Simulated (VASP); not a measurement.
OSZICAR of a VASP run on SiO2 (space group P3_121):

OSZICAR:
```
...
DAV:   5    -0.944198617432E+02    0.55514E-05   -0.10954E-05   471   0.230E-02    0.442E-03
DAV:   6    -0.944198617187E+02    0.24564E-07   -0.11536E-06   278   0.760E-03
  18 F= -.94419862E+02 E0= -.94419862E+02  d E =-.107759E-01
       N       E                     dE             d eps       ncg     rms          rms(c)
DAV:   1    -0.944332561207E+02   -0.13394E-01   -0.13903E+00   436   0.841E+00    0.711E-01
DAV:   2    -0.944290052930E+02    0.42508E-02   -0.30953E-02   471   0.114E+00    0.226E-01
DAV:   3    -0.944283809901E+02    0.62430E-03   -0.25148E-03   456   0.306E-01    0.960E-02
DAV:   4    -0.944282710317E+02    0.10996E-03   -0.23869E-04   476   0.106E-01    0.458E-02
DAV:   5    -0.944282501613E+02    0.20870E-04   -0.40963E-05   461   0.446E-02    0.873E-03
DAV:   6    -0.944282500829E+02    0.78413E-07   -0.46247E-06   456   0.149E-02
  19 F= -.94428250E+02 E0= -.94428250E+02  d E =-.191643E-01
       N       E                     dE             d eps       ncg     rms          rms(c)
DAV:   1    -0.944356903935E+02   -0.74402E-02   -0.33387E-01   421   0.408E+00    0.209E-01
DAV:   2    -0.944358277467E+02   -0.13735E-03   -0.59847E-03   476   0.498E-01    0.681E-02
DAV:   3    -0.944357483776E+02    0.79369E-04   -0.17899E-04   471   0.929E-02    0.385E-02
DAV:   4    -0.944357294059E+02    0.18972E-04   -0.54829E-05   476   0.554E-02    0.101E-02
DAV:   5    -0.944357298919E+02   -0.48601E-06   -0.86101E-06   456   0.195E-02
  20 F= -.94435730E+02 E0= -.94435730E+02  d E =-.747981E-02
       N       E                     dE             d eps       ncg     rms          rms(c)
DAV:   1    -0.944490425452E+02   -0.13313E-01   -0.30007E+00   411   0.122E+01    0.621E-01
DAV:   2    -0.944503201258E+02   -0.12776E-02   -0.52996E-02   476   0.148E+00    0.205E-01
DAV:   3    -0.944495956915E+02    0.72443E-03   -0.16595E-03   461   0.280E-01    0.115E-01
DAV:   4    -0.944494299450E+02    0.16575E-03   -0.46411E-04   476   0.160E-01    0.319E-02
DAV:   5    -0.944494326734E+02   -0.27284E-05   -0.73159E-05   466   0.567E-02    0.136E-02
DAV:   6    -0.944494318029E+02    0.87043E-06   -0.19303E-06   330   0.108E-02
  21 F= -.94449432E+02 E0= -.94449432E+02  d E =-.211817E-01
       N       E                     dE             d eps       ncg     rms          rms(c)
DAV:   1    -0.944354562931E+02    0.13976E-01   -0.11973E+01   411   0.244E+01    0.122E+00
DAV:   2    -0.944409076112E+02   -0.54513E-02   -0.20888E-01   471   0.295E+00    0.417E-01
DAV:   3    -0.944379394407E+02    0.29682E-02   -0.70772E-03   471   0.570E-01    0.229E-01
DAV:   4    -0.944373109695E+02    0.62847E-03   -0.16969E-03   476   0.303E-01    0.708E-02
DAV:   5    -0.944373101040E+02    0.86551E-06   -0.26933E-04   471   0.110E-01    0.258E-02
DAV:   6    -0.944373068993E+02    0.32046E-05   -0.11024E-05   461   0.241E-02    0.144E-02
DAV:   7    -0.944373062251E+02    0.67420E-06   -0.32559E-06   329   0.129E-02
  22 F= -.94437306E+02 E0= -.94437306E+02  d E =-.905614E-02
       N       E                     dE             d eps       ncg     rms          rms(c)
DAV:   1    -0.944505902026E+02   -0.13283E-01   -0.63881E+00   411   0.179E+01    0.940E-01
DAV:   2    -0.944532117747E+02   -0.26216E-02   -0.11839E-01   476   0.221E+00    0.291E-01
DAV:   3    -0.944517336732E+02    0.14781E-02   -0.32928E-03   471   0.404E-01    0.167E-01
DAV:   4    -0.944513468584E+02    0.38681E-03   -0.11717E-03   471   0.259E-01    0.391E-02
DAV:   5    -0.944513611277E+02   -0.14269E-04   -0.18869E-04   461   0.909E-02    0.217E-02
DAV:   6    -0.944513591802E+02    0.19474E-05   -0.25182E-06   359   0.132E-02    0.130E-02
DAV:   7    -0.944513585657E+02    0.61453E-06   -0.22878E-06   310   0.124E-02
  23 F= -.94451359E+02 E0= -.94451359E+02  d E =-.231085E-01
       N       E                     dE             d eps       ncg     rms          rms(c)
DAV:   1    -0.944530715225E+02   -0.17123E-02   -0.54769E-02   416   0.163E+00    0.983E-02
DAV:   2    -0.944530681954E+02    0.33271E-05   -0.13551E-03   476   0.236E-01    0.430E-02
DAV:   3    -0.944530302701E+02    0.37925E-04   -0.40378E-05   476   0.509E-02    0.174E-02
DAV:   4    -0.944530237540E+02    0.65162E-05   -0.18699E-05   461   0.322E-02    0.318E-03
DAV:   5    -0.944530238053E+02   -0.51361E-07   -0.17291E-06   278   0.944E-03
  24 F= -.94453024E+02 E0= -.94453024E+02  d E =-.166524E-02
       N       E                     dE             d eps       ncg     rms          rms(c)
DAV:   1    -0.944549700617E+02   -0.19463E-02   -0.31806E-01   406   0.393E+00    0.236E-01
DAV:   2    -0.944549593210E+02    0.10741E-04   -0.79325E-03   476   0.570E-01    0.104E-01
DAV:   3    -0.944547382823E+02    0.22104E-03   -0.23266E-04   476   0.123E-01    0.422E-02
DAV:   4    -0.944546999453E+02    0.38337E-04   -0.11140E-04   461   0.785E-02    0.778E-03
DAV:   5    -0.944547002977E+02   -0.35242E-06   -0.11009E-05   471   0.233E-02    0.487E-03
DAV:   6    -0.944547002073E+02    0.90429E-07   -0.27714E-07   248   0.387E-03
  25 F= -.94454700E+02 E0= -.94454700E+02  d E =-.334164E-02
       N       E                     dE             d eps       ncg     rms          rms(c)
DAV:   1    -0.944562803763E+02   -0.15801E-02   -0.10898E-01   406   0.236E+00    0.201E-01
DAV:   2    -0.944559915448E+02    0.28883E-03   -0.31010E-03   471   0.362E-01    0.748E-02
DAV:   3    -0.944558519315E+02    0.13961E-03   -0.16941E-04   476   0.972E-02    0.308E-02
DAV:   4    -0.944558261070E+02    0.25824E-04   -0.58793E-05   461   0.569E-02    0.503E-03
DAV:   5    -0.944558262148E+02   -0.10781E-06   -0.52518E-06   439   0.159E-02
  26 F= -.94455826E+02 E0= -.94455826E+02  d E =-.112601E-02
       N       E                     dE             d eps       ncg     rms          rms(c)
DAV:   1    -0.944561239033E+02   -0.29780E-03   -0.33274E-02   411   0.130E+00    0.113E-01
DAV:   2    -0.944560365789E+02    0.87324E-04   -0.94847E-04   471   0.200E-01    0.412E-02
DAV:   3    -0.944559938504E+02    0.42729E-04   -0.51594E-05   471   0.536E-02    0.167E-02
DAV:   4    -0.944559860354E+02    0.78150E-05   -0.17705E-05   461   0.312E-02    0.285E-03
DAV:   5    -0.944559860584E+02   -0.23054E-07   -0.14796E-06   256   0.866E-03
  27 F= -.94455986E+02 E0= -.94455986E+02  d E =-.128585E-02
       N       E                     dE             d eps       ncg     rms          rms(c)
DAV:   1    -0.944561740749E+02   -0.18804E-03   -0.12071E-02   406   0.762E-01    0.327E-02
DAV:   2    -0.944561806659E+02   -0.65910E-05   -0.23696E-04   476   0.964E-02    0.118E-02
DAV:   3    -0.944561776366E+02    0.30293E-05   -0.51312E-06   471   0.172E-02    0.534E-03
DAV:   4    -0.944561769632E+02    0.67344E-06   -0.20032E-06   278   0.111E-02
  28 F= -.94456177E+02 E0= -.94456177E+02  d E =-.190905E-03
       N       E                     dE             d eps       ncg     rms          rms(c)
DAV:   1    -0.944566186788E+02   -0.44104E-03   -0.10855E-01   406   0.228E+00    0.968E-02
DAV:   2    -0.944566753803E+02   -0.56702E-04   -0.21320E-03   476   0.289E-01    0.356E-02
DAV:   3    -0.944566477968E+02    0.27584E-04   -0.46122E-05   479   0.515E-02    0.163E-02
DAV:   4    -0.944566414197E+02    0.63771E-05   -0.20278E-05   476   0.337E-02    0.350E-03
DAV:   5    -0.944566416391E+02   -0.21938E-06   -0.23874E-06   351   0.107E-02
  29 F= -.94456642E+02 E0= -.94456642E+02  d E =-.655581E-03
       N       E                     dE             d eps       ncg     rms          rms(c)
DAV:   1    -0.944569870935E+02   -0.34567E-03   -0.43419E-01   406   0.457E+00    0.193E-01
DAV:   2    -0.944572207933E+02   -0.23370E-03   -0.86336E-03   476   0.582E-01    0.711E-02
DAV:   3    -0.944571107273E+02    0.11007E-03   -0.18199E-04   479   0.103E-01    0.329E-02
DAV:   4    -0.944570844380E+02    0.26289E-04   -0.83629E-05   476   0.686E-02    0.697E-03
DAV:   5    -0.944570853406E+02   -0.90264E-06   -0.10443E-05   466   0.219E-02    0.603E-03
DAV:   6    -0.944570852182E+02    0.12247E-06   -0.19195E-07   258   0.331E-03
  30 F= -.94457085E+02 E0= -.94457085E+02  d E =-.109916E-02
       N       E                     dE             d eps       ncg     rms          rms(c)
DAV:   1    -0.944570915482E+02   -0.62076E-05   -0.12293E-02   406   0.770E-01    0.326E-02
DAV:   2    -0.944570981757E+02   -0.66275E-05   -0.24437E-04   476   0.979E-02    0.121E-02
DAV:   3    -0.944570949718E+02    0.32039E-05   -0.53267E-06   471   0.176E-02    0.554E-03
DAV:   4    -0.944570942496E+02    0.72224E-06   -0.21511E-06   278   0.115E-02
  31 F= -.94457094E+02 E0= -.94457094E+02  d E =-.110819E-02
       N       E                     dE             d eps       ncg     rms          rms(c)
DAV:   1    -0.944571109586E+02   -0.15987E-04   -0.63994E-03   406   0.561E-01    0.321E-02
DAV:   2    -0.944571194757E+02   -0.85171E-05   -0.14084E-04   479   0.766E-02    0.117E-02
DAV:   3    -0.944571168217E+02    0.26540E-05   -0.25109E-06   340   0.136E-02    0.554E-03
DAV:   4    -0.944571162658E+02    0.55595E-06   -0.22298E-06   263   0.117E-02
  32 F= -.94457116E+02 E0= -.94457116E+02  d E =-.220162E-04
       N       E                     dE             d eps       ncg     rms          rms(c)
DAV:   1    -0.944571164480E+02    0.37365E-06   -0.10301E-04   406   0.717E-02    0.357E-03
DAV:   2    -0.944571165759E+02   -0.12784E-06   -0.20042E-06   309   0.949E-03
  33 F= -.94457117E+02 E0= -.94457117E+02  d E =-.223263E-04
```

Question: Which electronic solver shows in the log?

Answer: It is blocked Davidson (ALGO = Normal, or the opening steps of other solvers). The INCAR had ALGO = Normal.

Question: Can the final energy be trusted as converged?

Answer: Only in the numerical sense: self-consistency and the force criterion were reached, but this isn't the energy of quartz, the starting structure. The cell collapsed from 112.6 to 73.5 Å^3, an artefact of the low cut-off (240 eV), so neither the final energy nor the final structure should be used for quartz. The run stopped with EDIFF = 1E-6, NELM = 100, NSW = 50 and EDIFFG = -0.01 after 33 ionic steps (LDA (Ceperley-Alder, Perdew-Zunger), plane waves, VASP's LDA PAW potentials (set 64)). At this cut-off the stress carries a Pulay error, which pulls relaxed volumes low.  Energy and stress use the plane-wave basis of the starting cell.

The structure comes from a computed database's SiO2 entry; how it stands against other phases isn't given here. This run relaxes it. Symmetry was kept, so distortions that lower it aren't found. The k-mesh is coarse (spacing up to 0.58 per Å, 2π included), so the numbers may not be converged in it. The run is one of a series of settings (EDIFFG = -0.01, ENCUT = 240, GGA removed, IBRION = 2, ISIF = 3, NSW = 50, KPOINTS 3×3×3 Γ-centred mesh, POTCAR Si O (LDA.64 set) against the base run), some of them coarse on purpose.
